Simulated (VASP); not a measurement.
```
CELL_PARAMETERS angstrom
      4.25184     0.00000     0.00000
     -2.12592     3.68220     0.00000
      0.00000     0.00000     5.92603
ATOMIC_POSITIONS crystal
  As 0.00000 0.00000 0.00000
  As 0.00000 0.00000 0.50000
  Sb 0.33333 0.66667 0.25000
  Sb 0.66667 0.33333 0.75000
```

The base run (VASP): PBE GGA, plane waves, VASP's PBE PAW potentials (set 64). Run with 400 eV cut-off, 6×6×4 Γ-centred mesh, Gaussian smearing of 0.050 eV, potentials As Sb.

One setting is varied; ΔE counts from the most expensive setting. The base run took about 20 core-seconds. Times come from single runs on busy shared machines, so they are rough: good to a factor of about 2.

The pressure holds a Pulay error that falls with the cut-off, as the column shows.

| setting | cost over the base run | electronic steps | ΔE (meV/atom) | pressure (GPa) |
|---|---|---|---|---|
| ENCUT = 175 | within a factor of 2 | 12 | 3.7 | 9.05 |
| ENCUT = 250 | within a factor of 2 | 12 | 0.8 | 9.44 |
| base run | reference | 12 | 0.2 | 9.47 |
| ENCUT = 525 | within a factor of 2 | 12 | 0.1 | 9.48 |
| ENCUT = 600 | within a factor of 2 | 12 | 0.0 | 9.48 |
| ENCUT = 550 | within a factor of 2 | 12 | 0.0 | 9.48 |
| ENCUT = 775 | about 2 times | 12 | 0.0 | 9.48 |
| ENCUT = 725 | about 3 times | 12 | 0.0 | 9.48 |

 
That 725 eV seems dearer than 775 eV is within the scatter of the timings.

Left out are runs that failed, have no time on record or changed the cell.

The structure was generated: SbAs was put into the NiAs type (P6_3/mmc), which need not be its known phase. The cell was not relaxed at this level.
